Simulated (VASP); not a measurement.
TiO2 (rutile), at 1.04 of the tabulated volume:

```yaml
crystal:
  lattice:
    - [4.65040, 0.00000, 0.00000]
    - [0.00000, 4.65040, 0.00000]
    - [0.00000, 0.00000, 2.99895]
  atoms:
    - { symbol: Ti, position: [0.00000, 0.00000, 0.00000] }
    - { symbol: Ti, position: [0.50000, 0.50000, 0.50000] }
    - { symbol: O, position: [0.30500, 0.30500, 0.00000] }
    - { symbol: O, position: [0.80500, 0.19500, 0.50000] }
    - { symbol: O, position: [0.19500, 0.80500, 0.50000] }
    - { symbol: O, position: [0.69500, 0.69500, 0.00000] }
```

The lowest empty band near Γ, direction c, from mBJ (TB09) with spin-orbit coupling in VASP (PAW); its two spin partners are averaged. The gap over the points computed is 2.63 eV and indirect, from Γ to M. The edge meant here is the local minimum at Γ, 2.65 eV above the highest filled level, and the next band on that side lies 0.31 eV away there.

Numerical set-up: 520 eV cut-off, 6×6×8 Γ-centred mesh, Gaussian smearing of 0.050 eV, potentials Ti_sv O.

| distance from the edge in k (1/Å) | distance in energy (meV) |
|---|---|
| 0.025 | 3.0 |
| 0.035 | 5.8 |
| 0.050 | 11.9 |
| 0.070 | 23.2 |

### Question
Fit E(1 + αE) = ħ²k²/2m* (ħ²/2m0 = 3.810 eV Å²) and predict the row at 0.095 1/Å.

### Answer
The rows don't resolve α, so a parabola serves: the electron mass is m* = 0.804 m0, and so 42.8 meV. The run gave 42.2 meV, -0.6 meV from the fit.

Left out are points under 3 meV from the edge, since the levels carry 0.1 meV, and points farther than half the way to the next band.

The compound is TiO2 in the rutile structure. The cell was not relaxed at this level.
